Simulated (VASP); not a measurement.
All values below come from PBE GGA, VASP's PBE PAW potentials (set 64) (plane waves; VASP).

Input for VASP

INCAR:
```
GGA  =  PE
SYSTEM  =  NbN
SIGMA  =  0.136   # width (eV)
LASPH  =  .TRUE.   # aspherical one-centre terms
ENCUT  =  400
ISMEAR  =  0   # Gaussian
PREC  =  Accurate
NELM  =  100   # most electronic steps
EDIFF  =  1E-6
ALGO  =  Normal
LWAVE  =  .FALSE.
LREAL  =  .FALSE.   # projection in real space or not
LMAXMIX  =  4   # l cut-off of mixed one-centre charges
LCHARG  =  .FALSE.
ISIF  =  2   # forces and stress, cell fixed
```

### KPOINTS
```
K-points
0
Gamma
17 17 17
```

POSCAR:
```
NbN
1
    0.0000000000     2.1950000000     2.1950000000
    2.1950000000     0.0000000000     2.1950000000
    2.1950000000     2.1950000000     0.0000000000
Nb N
1 1
Direct
  0.0000000000   0.0000000000   0.0000000000
  0.5000000000   0.5000000000   0.5000000000
```

POTCAR, in this order: Nb_sv N (PBE.64 set). Program: vasp_std.

The resulting files:

**OSZICAR**
```
       N       E                     dE             d eps       ncg     rms          rms(c)
DAV:   1     0.131333598042E+03    0.13133E+03   -0.90457E+03  4298   0.119E+03
DAV:   2    -0.173039940674E+02   -0.14864E+03   -0.14396E+03  5273   0.422E+02
DAV:   3    -0.236033787489E+02   -0.62994E+01   -0.61331E+01  5898   0.762E+01
DAV:   4    -0.239488503345E+02   -0.34547E+00   -0.34444E+00  6292   0.177E+01
DAV:   5    -0.239616357923E+02   -0.12785E-01   -0.12776E-01  6335   0.250E+00    0.130E+01
DAV:   6    -0.206680423962E+02    0.32936E+01   -0.15350E+01  6192   0.368E+01    0.475E+00
DAV:   7    -0.205463272542E+02    0.12172E+00   -0.90979E-01  5728   0.940E+00    0.287E+00
DAV:   8    -0.205341727640E+02    0.12154E-01   -0.16898E-01  6137   0.401E+00    0.658E-01
DAV:   9    -0.205319770992E+02    0.21957E-02   -0.28040E-02  5718   0.141E+00    0.430E-01
DAV:  10    -0.205319634710E+02    0.13628E-04   -0.23613E-03  6280   0.618E-01    0.134E-01
DAV:  11    -0.205318974336E+02    0.66037E-04   -0.48164E-04  5499   0.223E-01    0.347E-02
DAV:  12    -0.205318930871E+02    0.43466E-05   -0.16827E-05  5358   0.450E-02    0.277E-03
DAV:  13    -0.205318931720E+02   -0.84923E-07   -0.59741E-07  3507   0.101E-02
   1 F= -.20531893E+02 E0= -.20527754E+02  d E =-.827893E-02
```

File OUTCAR:
```
------------------------ aborting loop because EDIFF is reached ----------------------------------------
  FORCE on cell =-STRESS in cart. coord.  units (eV):
  Direction    XX          YY          ZZ          XY          YZ          ZX
  --------------------------------------------------------------------------------------
  Total        0.3460251      0.3460251      0.3460251      0.0000000      0.0000000     -0.0000000
  in kB       26.2110630     26.2110630     26.2110630      0.0000000      0.0000000     -0.0000000
  external PRESSURE =      26.2110630 kB  Pullay stress =       0.0000000 kB
  volume of cell :       21.15
      direct lattice vectors                 reciprocal lattice vectors
     0.000000000  2.195000000  2.195000000    -0.227790433  0.227790433  0.227790433
     2.195000000  0.000000000  2.195000000     0.227790433 -0.227790433  0.227790433
     2.195000000  2.195000000  0.000000000     0.227790433  0.227790433 -0.227790433
  FREE ENERGIE OF THE ION-ELECTRON SYSTEM (eV)
  ---------------------------------------------------
  free  energy   TOTEN  =       -20.5318931720 eV

  energy  without entropy=      -20.5236142433  energy(sigma->0) =      -20.52775371
```
(Selected blocks of OUTCAR.)

**OUTCAR**
```
 val. band max:       14.0189293476   @ k =  -0.2353   0.2353   0.0000

 cond. band min:      14.0242991583   @ k =   0.2941   0.0000   0.0000


 Fermi energy:        14.0234344007

 k-point     1 :       0.0000    0.0000    0.0000
  band No.  band energies     occupation
      1     -42.3604      2.00000
      2     -18.0151      2.00000
      3     -18.0151      2.00000
      4     -18.0151      2.00000
      5      -3.6034      2.00000
      6      10.6977      2.00000
      7      10.6977      2.00000
      8      10.6977      2.00000
      9      12.0289      2.00000
     10      12.0289      2.00000
     11      12.0289      2.00000
     12      13.9016      1.79487
     13      13.9016      1.79487

 k-point     2 :       0.0588    0.0000    0.0000
  band No.  band energies     occupation
      1     -42.3558      2.00000
      2     -18.0542      2.00000
      3     -18.0181      2.00000
      4     -18.0181      2.00000
      5      -3.5274      2.00000
      6      10.2682      2.00000
      7      10.3686      2.00000
      8      10.3686      2.00000
      9      12.1640      2.00000
     10      12.1640      2.00000
     11      12.2672      2.00000
     12      14.2706      0.01018
     13      14.2706      0.01018

 k-point     3 :       0.1176    0.0000    0.0000
  band No.  band energies     occupation
      1     -42.3427      2.00000
      2     -18.1651      2.00000
      3     -18.0272      2.00000
      4     -18.0272      2.00000
      5      -3.3069      2.00000
      6       9.4015      2.00000
      7       9.7015      2.00000
      8       9.7015      2.00000
      9      12.4623      2.00000
     10      12.4623      2.00000
     11      12.6375      2.00000
     12      15.1402      0.00000
     13      15.1402      0.00000

 k-point     4 :       0.1765    0.0000    0.0000
  band No.  band energies     occupation
      1     -42.3227      2.00000
      2     -18.3293      2.00000
      3     -18.0410      2.00000
...
```

At this cut-off the stress carries a Pulay error, which pulls relaxed volumes low.

The structure is a typed NbN crystal (Fm-3m). The cell was not relaxed at this level. VASP warned that the highest band is occupied, so more bands are needed.
